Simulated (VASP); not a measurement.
Level of theory: LDA (Ceperley-Alder, Perdew-Zunger), VASP's LDA PAW potentials (set 64) (plane waves; VASP 6.6.1).

VASP ran on this input.

**POSCAR**
```
PtAs2
1
    5.8804500000     0.0000000000     0.0000000000
    0.0000000000     5.8804500000     0.0000000000
    0.0000000000     0.0000000000     5.8804500000
As Pt
8 4
Direct
  0.6170000000   0.8830000000   0.1170000000
  0.1170000000   0.6170000000   0.8830000000
  0.6170000000   0.6170000000   0.6170000000
  0.3830000000   0.3830000000   0.3830000000
  0.8830000000   0.1170000000   0.6170000000
  0.8830000000   0.3830000000   0.1170000000
  0.1170000000   0.8830000000   0.3830000000
  0.3830000000   0.1170000000   0.8830000000
  0.0000000000   0.5000000000   0.5000000000
  0.5000000000   0.0000000000   0.5000000000
  0.0000000000   0.0000000000   0.0000000000
  0.5000000000   0.5000000000   0.0000000000
```

KPOINTS:
```
Automatic mesh
0
Gamma
3 3 3
0 0 0
```

**INCAR**
```
SYSTEM = PtAs2
PREC = Accurate
ENCUT = 300
EDIFF = 1E-6
NELM = 100
ALGO = Normal
LREAL = .FALSE.
LASPH = .TRUE.
ISMEAR = 0
SIGMA = 0.02
LMAXMIX = 6
LWAVE = .FALSE.
LCHARG = .FALSE.
ISIF = 2
```

POTCAR, in this order: As Pt (LDA.64 set). Program: vasp_std.

The run wrote:

OSZICAR:
```
       N       E                     dE             d eps       ncg     rms          rms(c)
DAV:   1     0.293379916943E+03    0.29338E+03   -0.25875E+04   384   0.947E+02
DAV:   2    -0.639743835818E+02   -0.35735E+03   -0.34327E+03   448   0.221E+02
DAV:   3    -0.831538391011E+02   -0.19179E+02   -0.18811E+02   464   0.488E+01
DAV:   4    -0.835305275141E+02   -0.37669E+00   -0.37559E+00   456   0.692E+00
DAV:   5    -0.835400592604E+02   -0.95317E-02   -0.95286E-02   472   0.102E+00    0.254E+01
DAV:   6    -0.803818286015E+02    0.31582E+01   -0.21194E+01   440   0.250E+01    0.987E+00
DAV:   7    -0.798569738279E+02    0.52485E+00   -0.30909E+00   424   0.987E+00    0.583E+00
DAV:   8    -0.797078970707E+02    0.14908E+00   -0.27349E-01   448   0.207E+00    0.109E+00
DAV:   9    -0.796922374389E+02    0.15660E-01   -0.45576E-02   448   0.122E+00    0.346E-01
DAV:  10    -0.796922839460E+02   -0.46507E-04   -0.39336E-03   448   0.249E-01    0.108E-01
DAV:  11    -0.796922603680E+02    0.23578E-04   -0.65287E-04   448   0.129E-01    0.205E-02
DAV:  12    -0.796922469410E+02    0.13427E-04   -0.87644E-05   448   0.523E-02    0.621E-03
DAV:  13    -0.796922470058E+02   -0.64764E-07   -0.53149E-06   416   0.972E-03
   1 F= -.79692247E+02 E0= -.79692247E+02  d E =-.954261E-16
```

### OUTCAR
```
------------------------ aborting loop because EDIFF is reached ----------------------------------------
  FORCE on cell =-STRESS in cart. coord.  units (eV):
  Direction    XX          YY          ZZ          XY          YZ          ZX
  --------------------------------------------------------------------------------------
  Total        7.9289038      7.9289038      7.9289038     -0.0000000      0.0000000      0.0000000
  in kB       62.4729550     62.4729550     62.4729550     -0.0000000      0.0000000      0.0000000
  external PRESSURE =      62.4729550 kB  Pullay stress =       0.0000000 kB
  volume of cell :      203.34
      direct lattice vectors                 reciprocal lattice vectors
     5.880450000  0.000000000  0.000000000     0.170055013  0.000000000  0.000000000
     0.000000000  5.880450000  0.000000000     0.000000000  0.170055013  0.000000000
     0.000000000  0.000000000  5.880450000     0.000000000  0.000000000  0.170055013
  FREE ENERGIE OF THE ION-ELECTRON SYSTEM (eV)
  ---------------------------------------------------
  free  energy   TOTEN  =       -79.6922470058 eV

  energy  without entropy=      -79.6922470058  energy(sigma->0) =      -79.69224701
```
(Selected blocks of OUTCAR.)

OUTCAR:
```
 val. band max:        8.1932752679   @ k =   0.3333   0.3333   0.0000

 cond. band min:       8.9638026609   @ k =   0.0000   0.0000   0.0000


 Fermi energy:         8.3056903222

 k-point     1 :       0.0000    0.0000    0.0000
  band No.  band energies     occupation
      1      -6.5490      2.00000
      2      -4.3867      2.00000
      3      -4.3867      2.00000
      4      -4.3867      2.00000
      5      -2.0598      2.00000
      6      -2.0598      2.00000
      7      -2.0598      2.00000
      8      -0.5321      2.00000
      9       1.3369      2.00000
     10       1.3369      2.00000
     11       1.3369      2.00000
     12       2.2079      2.00000
     13       2.2079      2.00000
     14       2.2079      2.00000
     15       2.5797      2.00000
     16       2.5797      2.00000
     17       3.1373      2.00000
     18       3.1373      2.00000
     19       3.1373      2.00000
     20       3.6483      2.00000
     21       3.6483      2.00000
     22       3.6483      2.00000
     23       4.1272      2.00000
     24       4.1272      2.00000
     25       4.1272      2.00000
     26       4.4625      2.00000
     27       4.4625      2.00000
     28       4.4912      2.00000
     29       4.4912      2.00000
     30       4.5799      2.00000
     31       4.6317      2.00000
     32       4.6317      2.00000
     33       4.6317      2.00000
     34       5.6124      2.00000
     35       5.6172      2.00000
     36       5.6172      2.00000
     37       5.6172      2.00000
     38       7.1433      2.00000
     39       7.1433      2.00000
     40       7.1433      2.00000
     41       8.9638      0.00000
     42       8.9638      0.00000
     43       8.9638      0.00000
     44       9.6602      0.00000
     45      12.4248      0.00000
     46      12.4248      0.00000
     47      12.4248      0.00000
     48      12.9645      0.00000

 k-point     2 :       0.3333    0.0000    0.0000
  band No.  band energies     occupation
...
```

At this cut-off the stress carries a Pulay error, which pulls relaxed volumes low. Unless said otherwise, spin-orbit coupling is left out, though it shifts the bands of the heavy elements here.

The structure is a typed PtAs2 crystal. The cell was not relaxed at this level.
